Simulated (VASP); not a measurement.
OSZICAR of a VASP run on MgSe (rock salt):

OSZICAR:
```
       N       E                     dE             d eps       ncg     rms          rms(c)
DAV:   1     0.845150005103E+01    0.84515E+01   -0.35769E+03   480   0.812E+02
DAV:   2    -0.216125704585E+02   -0.30064E+02   -0.28291E+02   608   0.105E+02
DAV:   3    -0.224695589172E+02   -0.85699E+00   -0.85699E+00   560   0.242E+01
DAV:   4    -0.224725851305E+02   -0.30262E-02   -0.30262E-02   720   0.166E+00
DAV:   5    -0.224725881359E+02   -0.30054E-05   -0.30054E-05   584   0.398E-02    0.339E+00
DAV:   6    -0.211018229578E+02    0.13708E+01   -0.98260E-01   560   0.686E+00    0.252E+00
DAV:   7    -0.209137749914E+02    0.18805E+00   -0.43726E-01   464   0.369E+00    0.760E-01
DAV:   8    -0.210831530425E+02   -0.16938E+00   -0.24594E-01   504   0.411E+00    0.639E-01
DAV:   9    -0.210702117886E+02    0.12941E-01   -0.54797E-02   480   0.228E+00    0.158E-01
DAV:  10    -0.210677422204E+02    0.24696E-02   -0.25455E-04   704   0.192E-01    0.164E-01
DAV:  11    -0.211305168693E+02   -0.62775E-01   -0.26366E-02   480   0.152E+00    0.128E-01
DAV:  12    -0.211313451067E+02   -0.82824E-03   -0.30998E-03   592   0.762E-01    0.103E-01
DAV:  13    -0.211327702260E+02   -0.14251E-02   -0.73018E-04   464   0.286E-01    0.113E-01
DAV:  14    -0.211327912227E+02   -0.20997E-04   -0.33635E-04   496   0.133E-01    0.104E-01
DAV:  15    -0.211328092420E+02   -0.18019E-04   -0.13056E-05   560   0.368E-02    0.969E-02
DAV:  16    -0.211328147472E+02   -0.55052E-05   -0.38577E-07   408   0.867E-03    0.897E-02
DAV:  17    -0.211328469189E+02   -0.32172E-04   -0.11571E-05   472   0.483E-02    0.542E-02
DAV:  18    -0.211328518115E+02   -0.48926E-05   -0.20010E-06   528   0.189E-02    0.399E-02
DAV:  19    -0.211328582869E+02   -0.64754E-05   -0.67051E-06   472   0.365E-02    0.185E-02
DAV:  20    -0.211328613720E+02   -0.30851E-05   -0.34759E-06   544   0.207E-02    0.566E-03
DAV:  21    -0.211328616512E+02   -0.27924E-06   -0.33995E-07   248   0.733E-03
   1 F= -.21132862E+02 E0= -.21132862E+02  d E =-.211329E+02
       N       E                     dE             d eps       ncg     rms          rms(c)
DAV:   1    -0.211341240506E+02   -0.12627E-02   -0.26829E-02   544   0.103E+00    0.206E-01
DAV:   2    -0.211332074306E+02    0.91662E-03   -0.24476E-03   512   0.301E-01    0.760E-02
DAV:   3    -0.211331315179E+02    0.75913E-04   -0.73892E-04   496   0.179E-01    0.497E-02
DAV:   4    -0.211331300735E+02    0.14444E-05   -0.77597E-06   584   0.273E-02    0.419E-02
DAV:   5    -0.211331508596E+02   -0.20786E-04   -0.15336E-05   464   0.628E-02    0.989E-03
DAV:   6    -0.211331242369E+02    0.26623E-04   -0.21741E-05   464   0.776E-02    0.261E-03
DAV:   7    -0.211331295133E+02   -0.52764E-05   -0.75815E-07   376   0.108E-02    0.205E-03
DAV:   8    -0.211331342579E+02   -0.47446E-05   -0.14378E-06   464   0.180E-02    0.768E-04
DAV:   9    -0.211331341072E+02    0.15067E-06   -0.95669E-08   232   0.478E-03
   2 F= -.21133134E+02 E0= -.21133134E+02  d E =-.272456E-03
       N       E                     dE             d eps       ncg     rms          rms(c)
DAV:   1    -0.211332124436E+02   -0.78186E-04   -0.13872E-03   544   0.234E-01    0.467E-02
DAV:   2    -0.211331647308E+02    0.47713E-04   -0.12533E-04   512   0.681E-02    0.173E-02
DAV:   3    -0.211331566517E+02    0.80792E-05   -0.38030E-05   496   0.405E-02    0.111E-02
DAV:   4    -0.211331581024E+02   -0.14507E-05   -0.37617E-07   320   0.612E-03    0.913E-03
DAV:   5    -0.211331529761E+02    0.51263E-05   -0.81040E-07   432   0.142E-02    0.131E-03
DAV:   6    -0.211331581076E+02   -0.51315E-05   -0.10470E-06   464   0.171E-02    0.706E-04
DAV:   7    -0.211331571482E+02    0.95939E-06   -0.11317E-07   232   0.443E-03
   3 F= -.21133157E+02 E0= -.21133157E+02  d E =-.295497E-03
```

Task: Which electronic solver shows in the log?

Result: It is blocked Davidson (ALGO = Normal, or the opening steps of other solvers). The INCAR had ALGO = Normal.

Task: Can the final energy be trusted as converged?

Result: Self-consistency was reached. It stopped with EDIFF = 1E-6, NELM = 100, NSW = 60 and EDIFFG = -0.01 after 3 ionic steps (r2SCAN+rVV10, plane waves, VASP's PBE PAW potentials (set 64)).

The compound is MgSe in the rock salt structure. This run relaxes it. Symmetry was kept, so distortions that lower it aren't found.
